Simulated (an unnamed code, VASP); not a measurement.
# In2S: VASP beside the unnamed code

Wanted: the spread between two codes on one cell, functional and k mesh. The cell is generated by rule, not measured, and may not be a known phase. The cell is taken from a series of runs on this material, whose earlier steps may have relaxed, scaled, displaced or heated it; both programs get it as it stands.

Method: plane waves, with VASP 6.6.1 beside it; PBEsol, in the unnamed code.

The structure was built from a prototype and need not be the compound's stable phase.

## Step 1: The structure

It takes space group P4_222 (No. 93, tetragonal). The conventional cell has a = 8.895 Å, b = 8.895 Å, c = 6.290 Å, α = 90.00°, β = 90.00°, γ = 90.00°. Nearest to S lie 4 In at 2.50 to 3.01 Å. In has 2 S at 2.50 Å nearest. Nearest to In lie 2 S at 3.01 Å. Farther neighbours and most contacts between anions are not listed.

Structure file:

```xyz
12
Lattice="-6.2898 0.0000 0.0000 0.0000 -6.2898 -6.2898 0.0000 -6.2898 6.2898" Properties=species:S:1:pos:R:3 pbc="T T T"
S     0.0000   -0.4500    0.0000
S     0.0000   -5.8398    0.0000
S    -3.1449   -3.1449    2.6949
S    -3.1449   -3.1449   -2.6949
In   -4.7174   -4.7563    1.6114
In   -4.7174  -10.9682    1.5335
In   -1.5725   -7.8233   -4.6784
In   -1.5725   -7.9012    1.5335
In   -1.5725  -10.9682   -1.5335
In   -1.5725   -4.7563   -1.6114
In   -4.7174   -7.9012   -1.5335
In   -4.7174   -7.8233    4.6784
```

## Step 2: VASP: single point, PBEsol, pair 1

A single point takes one fixed geometry, so differences don't come from the geometry; what else differs is listed under the comparison.

Lines of VASP's logs that name or quote its potential files are left out.

INCAR

```
SYSTEM = In2S
PREC = Accurate
ENCUT = 500
EDIFF = 1E-06
NELM = 120
ISMEAR = 1
SIGMA = 0.2
LREAL = .FALSE.
ALGO = Normal
GGA = PS
NBANDS = 79
LORBIT = 11
LWAVE = .FALSE.
LCHARG = .FALSE.
ISIF = 2
LASPH = .TRUE.
GGA_COMPAT = .FALSE.
KPAR = 2
```

POSCAR

```
In2S
1.0
   -6.2898146533      0.0000000000      0.0000000000
    0.0000000000     -6.2898146533     -6.2898146533
    0.0000000000     -6.2898146533      6.2898146533
S In
4 8
Direct
    0.0000000000      0.0357721193      0.0357721193
    0.0000000000      0.4642278807      0.4642278807
    0.5000000000      0.0357721193      0.4642278807
    0.5000000000      0.4642278807      0.0357721193
    0.7500000000      0.2500000000      0.5061942477
    0.7500000000      0.7500000000      0.9938057523
    0.2500000000      0.9938057523      0.2500000000
    0.2500000000      0.5061942477      0.7500000000
    0.2500000000      0.9938057523      0.7500000000
    0.2500000000      0.5061942477      0.2500000000
    0.7500000000      0.7500000000      0.5061942477
    0.7500000000      0.2500000000      0.9938057523
```

KPOINTS

```
Automatic mesh
0
Gamma
6 4 4
0 0 0
```

The projector-augmented-wave data sets are S and In_d (PBE family, release 64).

The run is started by

```bash
> mpirun -np 2 vasp_std
```

Numbers of over 12 decimals in the logs are rounded to 6 here.

The log of the run:

```text
[banner, memory and clock lines left out]
running    2 mpi-ranks, on    1 nodes
 distrk:  each k-point on    1 cores,    2 groups
 distr:  one band on    1 cores,    1 groups

 POSCAR found type information on POSCAR S In
 POSCAR found :  2 types and      12 ions
|                                                                             |
|               ----> ADVICE to this user running VASP <----                  |
|                                                                             |
|     You enforced a specific xc type in the INCAR file but a different       |
|     [... a line on the potential file left out ...]
|     I HOPE YOU KNOW WHAT YOU ARE DOING!                                     |
|                                                                             |

 LDA part: xc-table for (Slater+PW92), standard interpolation
 POSCAR, INCAR and KPOINTS ok, starting setup
 FFT: planning ... GRIDC
 FFT: planning ... GRID_SOFT
 FFT: planning ... GRID
 WAVECAR not read
 entering main loop
       N       E                     dE             d eps       ncg     rms          rms(c)
DAV:   1     0.127760738232E+04    0.12776E+04   -0.54526E+04  3792   0.167E+03
DAV:   2     0.162343793459E+03   -0.11153E+04   -0.10845E+04  3800   0.447E+02
DAV:   3    -0.206170205706E+02   -0.18296E+03   -0.17446E+03  4478   0.196E+02
DAV:   4    -0.388307408173E+02   -0.18214E+02   -0.17533E+02  4577   0.575E+01
DAV:   5    -0.397476383387E+02   -0.91690E+00   -0.90959E+00  4544   0.121E+01    0.191E+01
DAV:   6    -0.365950023542E+02    0.31526E+01   -0.65046E+00  5247   0.151E+01    0.104E+01
DAV:   7    -0.367120993301E+02   -0.11710E+00   -0.29310E+00  5008   0.796E+00    0.338E+00
DAV:   8    -0.366804042047E+02    0.31695E-01   -0.26284E-01  4948   0.289E+00    0.254E+00
DAV:   9    -0.366697695538E+02    0.10635E-01   -0.61972E-02  4720   0.107E+00    0.713E-01
DAV:  10    -0.366703978994E+02   -0.62835E-03   -0.44203E-03  5084   0.373E-01    0.392E-01
DAV:  11    -0.366707581537E+02   -0.36025E-03   -0.18357E-03  5368   0.145E-01    0.865E-02
DAV:  12    -0.366707411386E+02    0.17015E-04   -0.18437E-04  5107   0.744E-02    0.387E-02
DAV:  13    -0.366707554871E+02   -0.14349E-04   -0.38726E-05  3744   0.177E-02    0.251E-02
DAV:  14    -0.366707595613E+02   -0.40742E-05   -0.64230E-06  3994   0.126E-02    0.910E-03
DAV:  15    -0.366707610778E+02   -0.15165E-05   -0.44179E-06  3224   0.109E-02    0.430E-03
DAV:  16    -0.366707612182E+02   -0.14042E-06   -0.60801E-07  2427   0.422E-03
   1 F= -.36670761E+02 E0= -.36662489E+02  d E =-.248171E-01
```

Parts of OUTCAR (step 2):

```text
ion  position               nearest neighbor table
   1  0.000  0.036  0.036-   7 2.50  12 2.50   9 3.01   6 3.01
   2  0.000  0.464  0.464-   5 2.50  10 2.50   8 3.01  11 3.01
   3  0.500  0.036  0.464-   5 2.50   7 2.50   9 3.01  11 3.01
   4  0.500  0.464  0.036-  10 2.50  12 2.50   6 3.01   8 3.01
   5  0.750  0.250  0.506-   2 2.50   3 2.50
   6  0.750  0.750  0.994-   1 3.01   4 3.01
   7  0.250  0.994  0.250-   1 2.50   3 2.50
   8  0.250  0.506  0.750-   2 3.01   4 3.01
   9  0.250  0.994  0.750-   1 3.01   3 3.01
  10  0.250  0.506  0.250-   2 2.50   4 2.50
  11  0.750  0.750  0.506-   2 3.01   3 3.01
  12  0.750  0.250  0.994-   1 2.50   4 2.50

  LATTYP: Found a simple tetragonal cell.
 ALAT       =     8.8951411875
 C/A-ratio  =     0.7071067812

 Subroutine GETGRP returns: Found  8 space group operations
 (whereof  2 operations were pure point group operations)

The static configuration has the point symmetry C_2 .
 The point group associated with its full space group is D_4 .

 Found     24 irreducible k-points:

   k-points           NKPTS =     24   k-points in BZ     NKDIM =     24   number of bands    NBANDS=     79

   dimension x,y,z NGX =    48 NGY =   70 NGZ =   70
   dimension x,y,z NGXF=    96 NGYF=  140 NGZF=  140

   ENCUT  =  500.0 eV  36.75 Ry    6.06 a.u.  11.47 16.22 16.22*2*pi/ulx,y,z

   NELECT =     128.0000    total number of electrons

 k-points in reciprocal lattice and weights: Automatic mesh
   0.00000000  0.00000000  0.00000000       0.010
   0.16666667  0.00000000  0.00000000       0.021
   0.33333333  0.00000000  0.00000000       0.021
   0.50000000  0.00000000  0.00000000       0.010
   0.00000000  0.25000000  0.00000000       0.042
   0.16666667  0.25000000  0.00000000       0.083
   0.33333333  0.25000000  0.00000000       0.083
   0.50000000  0.25000000  0.00000000       0.042
   0.00000000  0.50000000  0.00000000       0.021
[...]
0.33333333  0.50000000  0.50000000       0.021
   0.50000000  0.50000000  0.50000000       0.010

 average (electrostatic) potential at core
       1 -89.3671       2 -89.3671       3 -89.3671       4 -89.3671       5 -98.9087
       6 -98.6705       7 -98.9087       8 -98.6705       9 -98.6705      10 -98.9087
      11 -98.6705      12 -98.9087

 E-fermi :   2.5469

 k-point     1 :       0.0000    0.0000    0.0000
  band No.  band energies     occupation
    ...
     61       0.9581      2.00000
     62       1.7854      2.00000
     63       2.2486      2.05607
     64       2.2486      2.05607
     65       2.3395      2.05711
     66       2.9693     -0.01094
     67       3.4785     -0.00000
     68       3.6187     -0.00000
     69       4.0490     -0.00000
     70       4.0490     -0.00000
    ...

 k-point     2 :       0.1667    0.0000    0.0000
  band No.  band energies     occupation
    ...
     61       1.0265      2.00000
     62       1.9549      2.00023
     63       1.9919      2.00062
     64       2.3504      2.04635
     65       2.5396      1.06143
     66       2.9172     -0.02504
     67       3.2176     -0.00002
     68       3.4058     -0.00000
     69       3.4950     -0.00000
     70       4.0796     -0.00000
    ...

 k-point     3 :       0.3333    0.0000    0.0000
  band No.  band energies     occupation
    ...
     60       1.0151      2.00000
     61       1.3403      2.00000
     62       1.7119      2.00000
     63       2.2377      2.05115
     64       2.4252      1.84733
     65       2.7005      0.03712
     66       2.8356     -0.06016
     67       2.9641     -0.01198
     68       3.0697     -0.00137
     69       3.2911     -0.00000
    ...

  Total       -2.6575491     -3.4492485     -3.4492485      0.0000000      0.0000000     -0.0000000
  in kB       -8.5555579    -11.1043088    -11.1043088      0.0000000      0.0000000     -0.0000000
  external PRESSURE =     -10.2547252 kB  Pullay stress =       0.0000000 kB

  energy-cutoff  :      500.00
  volume of cell :      497.67
      direct lattice vectors                 reciprocal lattice vectors
    -6.289814653  0.000000000  0.000000000    -0.158987197  0.000000000  0.000000000
     0.000000000 -6.289814653 -6.289814653     0.000000000 -0.079493598 -0.079493598
     0.000000000 -6.289814653  6.289814653     0.000000000 -0.079493598  0.079493598

 POSITION                                       TOTAL-FORCE (eV/Angst)
 -----------------------------------------------------------------------------------
      0.00000     -0.45000      0.00000        -0.000000     -0.509453     -0.000000
      0.00000     -5.83981      0.00000        -0.000000      0.509453     -0.000000
     -3.14491     -3.14491      2.69491        -0.000000     -0.000000     -0.509453
     -3.14491     -3.14491     -2.69491        -0.000000     -0.000000      0.509453
     -4.71736     -4.75632      1.61141        -0.000000     -0.699087      0.699087
     -4.71736    -10.96821      1.53349        -0.000000      0.078502     -0.078502
     -1.57245     -7.82331     -4.67840         0.000000      0.699087      0.699087
     -1.57245     -7.90123      1.53349         0.000000     -0.078502     -0.078502
     -1.57245    -10.96821     -1.53349        -0.000000      0.078502      0.078502
     -1.57245     -4.75632     -1.61141        -0.000000     -0.699087     -0.699087
     -4.71736     -7.90123     -1.53349        -0.000000     -0.078502      0.078502
     -4.71736     -7.82331      4.67840        -0.000000      0.699087     -0.699087
 -----------------------------------------------------------------------------------
    total drift:                               -0.000000      0.000000     -0.000000

  FREE ENERGIE OF THE ION-ELECTRON SYSTEM (eV)
  ---------------------------------------------------
  free  energy   TOTEN  =       -36.6707612182 eV

  energy  without entropy=      -36.6459440877  energy(sigma->0) =      -36.66248884

 total charge
# of ion       s       p       d       tot
------------------------------------------
    1        1.373   2.281   0.000   3.654
    2        1.373   2.281   0.000   3.654
    3        1.373   2.281   0.000   3.654
    4        1.373   2.281   0.000   3.654
    5        1.004   0.432   9.872  11.308
    6        1.132   0.226   9.844  11.201
    7        1.004   0.432   9.872  11.308
    8        1.132   0.226   9.844  11.201
    9        1.132   0.226   9.844  11.201
   10        1.004   0.432   9.872  11.308
   11        1.132   0.226   9.844  11.201
   12        1.004   0.432   9.872  11.308
--------------------------------------------------
tot         14.034  11.757  78.862 104.652

[... 3 further parts left out ...]
```

The k-mesh is coarse for a metal.

The run ends at a pressure of -1.03 GPa, with forces up to 0.99 eV/Å.

## Step 3: unnamed code: single point, PBEsol, pair 1

The unnamed code runs on its default PAW (the set named soft_2) files.

The same cell, functional, mesh and smearing now go to the unnamed code, which takes its cutoff from its data sets.

input.yaml

```yaml
crystal:
  lattice:
    - [-6.2898146533, 0.0, 0.0]
    - [0.0, -6.2898146533, -6.2898146533]
    - [0.0, -6.2898146533, 6.2898146533]
  atoms:
    - { symbol: S, position: [0.0, 0.0357721193, 0.0357721193] }
    - { symbol: S, position: [0.0, 0.4642278807, 0.4642278807] }
    - { symbol: S, position: [0.5, 0.0357721193, 0.4642278807] }
    - { symbol: S, position: [0.5, 0.4642278807, 0.0357721193] }
    - { symbol: In, position: [0.75, 0.25, 0.5061942477] }
    - { symbol: In, position: [0.75, 0.75, -0.0061942477] }
    - { symbol: In, position: [0.25, 0.9938057523, 0.25] }
    - { symbol: In, position: [0.25, 0.5061942477, 0.75] }
    - { symbol: In, position: [0.25, 0.9938057523, 0.75] }
    - { symbol: In, position: [0.25, 0.5061942477, 0.25] }
    - { symbol: In, position: [0.75, 0.75, 0.5061942477] }
    - { symbol: In, position: [0.75, 0.25, -0.0061942477] }
kpoints:
  mp_grid: { grid: [6, 4, 4] }
hamiltonian:
  xc: pbesol
scf:
  occupations: { method: methfessel_paxton, width: 0.2 }
output:
  forces: true
  stress: true
  eigenvalues: true
```

The run is started by

```bash
> dft run input.yaml --threads 8 --pin off --max-ram 14336MiB --backend cpu --events-out ev --progress --plain --runs-dir out
```

The log of the run:

```text
Engine: dft, aarch64-unknown-linux-gnu
Pseudopotentials: kind: paw
Pseudopotential: S, paw, valence charge 6, recommended cutoff 420 eV (normal), S.paw
Pseudopotential: In, paw, valence charge 13, recommended cutoff 420 eV (normal), In.paw
Functional definition: PBEsol
  exchange = pbesol_x
  correlation = pbesol_c
Crystal: 12 atoms, lattice volume = 497.672 Å³
Basis set: ecut = 420 eV, 9757 PW (Γ), exchange–correlation on 90×120×120 points (8 copies of the dense FFT grid, shifted against one another)
Bands: 77, of which v1, the nominal top of the filled ones, is band 64 counted from 1 (63 counted from 0)
Symmetry: 8 space group operations
Space group: P4222 (ITA 93), of the structure as read, at distance tolerance 7.9e-5 Å
k-points: 24 of 96
Non-local potential: S, projectors of the file, l = 0: 2, l = 1: 2, l = 2: 2
Non-local potential: In, projectors of the file, l = 0: 2, l = 1: 2, l = 2: 2, l = 3: 2
PAW form: soft (Blöchl's): semilocal exchange-correlation on the pseudo side does not see the compensation charge
PAW frozen core: S, regenerated for the run's functional, and the local potential with it (the file was generated under x = pbe(κ = 0.804, μ = 0.219515), c = pbe(β = 0.066725))
PAW frozen core: In, regenerated for the run's functional, and the local potential with it (the file was generated under x = pbe(κ = 0.804, μ = 0.219515), c = pbe(β = 0.066725))
PAW one-centre angular grid: S, 110 points (default); XC on 64 Gauss nodes
PAW one-centre angular grid: In, 590 points (default); XC on 64 Gauss nodes
Initial density: superposition of atomic densities (neutral atoms: chi_scale 0, normalization atom), corrected by the library's trained network
Initial wavefunctions: pseudopotential atomic-orbital guess
Functional: x = pbesol(κ = 0.804, μ = 0.123457), c = pbesol(β = 0.046)
SCF iter   1: F=—  HF=-47738.203841 eV  |F-HF|=—  |Δ(HF+E_count)|=         —  Δρ=4.74e-3  dr2=3.79e-1  ethr=1.77e-3  ⟨swp⟩=6.1  Hψ=6299  notcnv=0
preconditioner: auto → LDOS  [metal: Δε(μ)=0.011 eV  Ē_g=12.553 eV  σ=0.200 eV  W_gap=0.05  n_scr=80 (ndim 8)  ℏωp=18.8 eV  f_vac=0.042  D(μ)=11.83/eV (n_scr^D=68)  β→1.0]
SCF iter   2: F=—  HF=-47738.162110 eV  |F-HF|=—  |Δ(HF+E_count)|=   4.17e-2  S|Δr|=    0.00e0  Δρ=2.83e-3  dr2=5.40e-2  ethr=2.96e-4  ⟨swp⟩=3.0  Hψ=3826  notcnv=0
SCF iter   3: F=—  HF=-47738.151887 eV  |F-HF|=—  |Δ(HF+E_count)|=   1.02e-2  S|Δr|=    0.00e0  Δρ=1.53e-3  dr2=2.20e-2  ethr=4.22e-5  ⟨swp⟩=2.0  Hψ=3344  notcnv=0
SCF iter   4: F=—  HF=-47738.146815 eV  |F-HF|=—  |Δ(HF+E_count)|=   5.07e-3  S|Δr|=    0.00e0  Δρ=3.85e-4  dr2=2.33e-3  ethr=1.72e-5  ⟨swp⟩=2.0  Hψ=3238  notcnv=0
SCF iter   5: F=—  HF=-47738.146559 eV  |F-HF|=—  |Δ(HF+E_count)|=   2.55e-4  S|Δr|=    0.00e0  Δρ=1.44e-4  dr2=3.73e-4  ethr=1.82e-6  ⟨swp⟩=2.9  Hψ=3455  notcnv=0
SCF iter   6: F=—  HF=-47738.146519 eV  |F-HF|=—  |Δ(HF+E_count)|=   4.04e-5  S|Δr|=    0.00e0  Δρ=4.07e-5  dr2=1.92e-5  ethr=2.92e-7  ⟨swp⟩=2.0  Hψ=3247  notcnv=0
SCF iter   7: F=—  HF=-47738.146541 eV  |F-HF|=—  |Δ(HF+E_count)|=   2.20e-5  S|Δr|=    0.00e0  Δρ=1.42e-5  dr2=1.42e-6  ethr=1.50e-8  ⟨swp⟩=3.0  Hψ=3897  notcnv=0
SCF iter   8: F=—  HF=-47738.146542 eV  |F-HF|=—  |Δ(HF+E_count)|=   7.86e-7  S|Δr|=    0.00e0  Δρ=5.63e-6  dr2=2.39e-7  ethr=1.11e-9  ⟨swp⟩=2.0  Hψ=3273  notcnv=0
SCF iter   9: F=-47738.146542 eV  HF=-47738.146542 eV  |F-HF|=4.72e-9  |Δ(HF+E_count)|=   7.12e-9  S|Δr|=    0.00e0  Δρ=1.41e-6  dr2=1.52e-8  ethr=7.81e-11  ⟨swp⟩=11.0  Hψ=8323  notcnv=0
SCF 1 converged in 9 iterations: F = -47738.146542 eV  dr2 = 1.52e-8
  greatest PAW one-centre occupation: 0.984 electrons in one spin orbital (limit 2), on the In atom at site 8 (counted from 0), in its partial waves of l = 2
SCF converged after 9 iterations
Stability not checked: this state was not tested for a lower state beside it, because cold or Methfessel-Paxton smearing, or corrected tetrahedra, fill the levels in a way that the test cannot read (fill_not_monotonic; see scf.lower_state_search)
Free energy (F): -47738.146542 eV
Harris-Foulkes:  -47738.146542 eV  (|F-HF|=4.72e-9)
Internal energy: -47738.121506 eV  (E = F + TS)
E sigma→0 (E₀):  -47738.140283 eV
Entropy (-TS):   -0.025036 eV (-2.086 meV/atom)
Fermi energy:    3.898128 eV
--- Per-component energies (eV) ---
  E_band       = -921.369293
  E_kinetic    = 2334.654407
  E_local      = -12870.961238  (includes V_loc(G=0)·N_el)
  E_nonlocal   = 3056.714687
  E_hartree    = 5041.947120
  E_xc         = -2083.553857
  E_vxc        = -1133.445047  (∫ρ·V_xc dr)
  E_paw        = -34978.035045  (= ΣΔE_a)
  E_vpaw       = -2392.226164  (= ΣTr[D̂ρ^β])
  E_aug_tail   = 0.000208  (compensation charges beyond the density's cutoff)
  E_ewald      = -8241.022806
  E_core_change = 2.135017  (= ΣΔE_core)
  E_smearing   = -0.025036  (= −TS)
  E_closure    = -0.000000  (closes the sum)
  Σ components = -47738.146542   (vs F -47738.146542, Δ=0.00e0)
--- Forces (eV/Å), atoms counted from 1 ---
  atom   1  S      0.00000000    -0.50477624     0.00000000
  atom   2  S      0.00000000     0.50477624     0.00000000
  atom   3  S      0.00000000    -0.00000000    -0.50477624
  atom   4  S      0.00000000     0.00000000     0.50477624
  atom   5  In     0.00000000    -0.69905076     0.69905076
  atom   6  In    -0.00000000     0.07843515    -0.07843515
  atom   7  In    -0.00000000     0.69905076     0.69905076
  atom   8  In     0.00000000    -0.07843515    -0.07843515
  atom   9  In     0.00000000     0.07843515     0.07843515
  atom  10  In     0.00000000    -0.69905076    -0.69905076
  atom  11  In    -0.00000000    -0.07843515     0.07843515
  atom  12  In     0.00000000     0.69905076    -0.69905076
  max |Σ_I F_I| component: 1.11e-16 eV/Å
--- Stress (GPa, compression-positive) ---
       -0.830037      -0.000000       0.000000
       -0.000000      -1.080836       0.000000
       -0.000000       0.000000      -1.080836
  P = ⅓ Tr σ = -0.9972 GPa (-9.972 kbar)
--- Band table (eV; the first three rows and the last of 24) ---
  k-point 0: bands = [... 60 lower, 2.3116, 3.1375, 3.5972, 3.5972, 3.6917, 4.3210, 4.8283, 4.9735, ... 9 higher]
  k-point 1: bands = [... 60 lower, 2.4230, 3.2702, 3.3693, 3.4444, 3.8956, 4.2906, 4.6923, 4.7038, ... 9 higher]
  k-point 2: bands = [... 60 lower, 2.6457, 3.0756, 3.1361, 3.7628, 4.0073, 4.0397, 4.4313, 4.5330, ... 9 higher]
  k-point 23: bands = [... 60 lower, 2.0636, 3.3279, 3.3279, 3.7845, 4.4732, 4.4732, 4.5994, 5.0929, ... 9 higher]
```

The job ended after 14 s (8 threads of Arm Neoverse V2, shared host; peak memory 1.9 GiB).

In the SCF lines HF is the Harris–Foulkes energy and dr2 the Hartree energy of the density residual, in eV; the loop may stop once dr2 is under the threshold and the program's other checks hold. Hψ counts applications of the Hamiltonian.

The run ends at a pressure of -1.00 GPa, with forces up to 0.99 eV/Å.

## Step 4: Comparison

Known differences besides the potentials themselves: the cutoff is 420 eV in the unnamed code and 500 eV in VASP; the unnamed code makes its cores anew for this functional, VASP keeps those of its PBE data sets. Total energies have different zeros and are not compared.

Both answers:

| quantity | unnamed code | VASP | difference |
| --- | --- | --- | --- |
| pressure (GPa) | -1.00 | -1.03 | +0.03 |

Forces on 8 of the 12 atoms, those with the largest forces and the largest differences (eV/Å; atoms numbered as in POSCAR):

| atom | unnamed code x, y, z | VASP x, y, z |
| --- | --- | --- |
| S1 | 0.000, -0.505, 0.000 | 0.000, -0.509, 0.000 |
| S2 | 0.000, 0.505, 0.000 | 0.000, 0.509, 0.000 |
| S3 | 0.000, 0.000, -0.505 | 0.000, 0.000, -0.509 |
| S4 | 0.000, 0.000, 0.505 | 0.000, 0.000, 0.509 |
| In5 | 0.000, -0.699, 0.699 | 0.000, -0.699, 0.699 |
| In7 | 0.000, 0.699, 0.699 | 0.000, 0.699, 0.699 |
| In10 | 0.000, -0.699, -0.699 | 0.000, -0.699, -0.699 |
| In12 | 0.000, 0.699, -0.699 | 0.000, 0.699, -0.699 |

The forces differ by 1.6 meV/Å r.m.s., which is 0.4 % of the r.m.s. force of 0.373 eV/Å (both taken over all components).

(Continued in part 2 of 2.)

[Lines on the potential files, build, host, timing and source positions are cut from VASP's logs without a mark.]

[Logs are printed without paths, hosts, clocks, repeated set-up lines and the standing remarks that a program may print on its own settings, such as how far it seeks lower states.]

[Hosts, paths, dates, database ids (printed as entryN), source tags and the programs' standing remarks are cut or masked in the printed files.]

[VASP runs that did not converge can be left out without a line of their own.]
